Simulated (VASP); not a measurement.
Write the native input for VASP 6.6.1 that does the following.

| Property | Result |
| --- | --- |
| Task | single point |
| Functional | PBE |
| Potentials or basis | VASP PAW PBE potentials, release 64 (Pb_d, Ru_pv) |
| Cutoff | 520 eV |
| k mesh | 2 × 3 × 3 |
| Occupations | gaussian, width 0.1 eV |
| Spin | no spin polarisation |
| Dipole correction | no |
| Further INCAR settings | ALGO = Fast; EDIFF = 1e-07; NBANDS = 66 |

The structure of RuPb lies in POSCAR:

```
RuPb
1.0
    7.5237720000      0.0000000000      0.0000000000
    0.0000000000      4.4346120000      0.0000000000
    0.0000000000      0.0000000000      5.8231190000
Pb Ru
4 4
Direct
    0.1805983754      0.2485304239      0.1281361415
    0.3202437554      0.7501190634      0.6283170583
    0.6800615436      0.2494531652      0.3726944272
    0.8193677320      0.7499093495      0.8715550893
    0.0360674141      0.2506370343      0.6159400143
    0.4640744031      0.7503314833      0.1152358384
    0.5366594044      0.2499846661      0.8832835118
    0.9630871324      0.7526297678      0.3848655677
```

The cell was built by a generator and needn't be a form met in nature.

These files were run (other wordings do the same):

INCAR

```
SYSTEM = RuPb
  PREC = Accurate
  ENCUT = 520
  EDIFF = 1E-7
  ISMEAR = 0
  SIGMA = 0.1
  LREAL = .FALSE.
  LASPH = .TRUE.
  NELM = 100
  ALGO = Fast
  ISIF = 2
  LWAVE = .FALSE.
  LCHARG = .FALSE.
  GGA = PE
  NBANDS = 66
```

KPOINTS

```
regular mesh
0
G
  2 3 3
  0 0 0
```

Potentials or basis: VASP PAW PBE potentials, release 64 (Pb_d, Ru_pv).

Run with:

```bash
$ cat potpaw_PBE.64/Pb_d/POTCAR potpaw_PBE.64/Ru_pv/POTCAR > POTCAR
$ mpirun -np 1 vasp_std > vasp.out
```

Results of the run:

```
Pressure               : -11.9 GPa
Largest force          : 0.889 eV/Å
Band gap on the k mesh : none (metal or under the smearing width)
```

Caveat: the k mesh is coarse (spacing up to 0.47 Å⁻¹), so the values aren't converged.

Wall time 5.7 min on 1 thread of Intel(R) Xeon(R) Platinum 8375C CPU @ 2.90GHz (Ice Lake), with other jobs on the host, peak memory 0.35 GiB.
